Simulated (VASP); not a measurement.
A convergence study with VASP on Fe₃Si (space group Fm-3m): one setting is varied, all else stays as given below, so the limit is that of these other settings.

```
CELL_PARAMETERS angstrom
      0.00000     2.81370     2.81370
      2.81370     0.00000     2.81370
      2.81370     2.81370     0.00000
ATOMIC_POSITIONS crystal
  Fe 0.75000 0.75000 0.75000
  Fe 0.25000 0.25000 0.25000
  Fe 0.50000 0.50000 0.50000
  Si 0.00000 0.00000 0.00000
```

Method: PBEsol GGA, VASP's PBE PAW potentials (set 64) (plane waves; VASP). The tightest run used: 550 eV cut-off, 19×19×19 Γ-centred mesh, first-order Methfessel-Paxton smearing of 0.10 eV, potentials Fe Si.

| setting | E (eV/atom) | pressure (GPa) | moment (μB) | irreducible k-points |
|---|---|---|---|---|
| 1×1×1 mesh | -7.5140 | -26.37 | 4.000 | 1 |
| 2×2×2 mesh | -8.5030 | -5.89 | 6.498 | 3 |
| 3×3×3 mesh | -8.4941 | -12.49 | 4.656 | 4 |

These are the cheaper rows. Estimate the results at 19×19×19 mesh, and how far the last row shown lies from them.

| quantity | tightest run | last row shown is off by |
|---|---|---|
| E (eV/atom) | -8.5005 | 0.0064 |
| pressure (GPa) | -10.87 | -1.62 |
| moment (μB) | 5.097 | -0.441 |

Left out are rungs that failed or repeat a setting and relaxations that didn't move; long series are thinned to 24 rows.

The structure comes from a computed database's Fe3Si entry (Fm-3m); how it stands against other phases isn't given here. The cell was not relaxed at this level. The spin order is the one that the start imposed; others were not tried in this run.
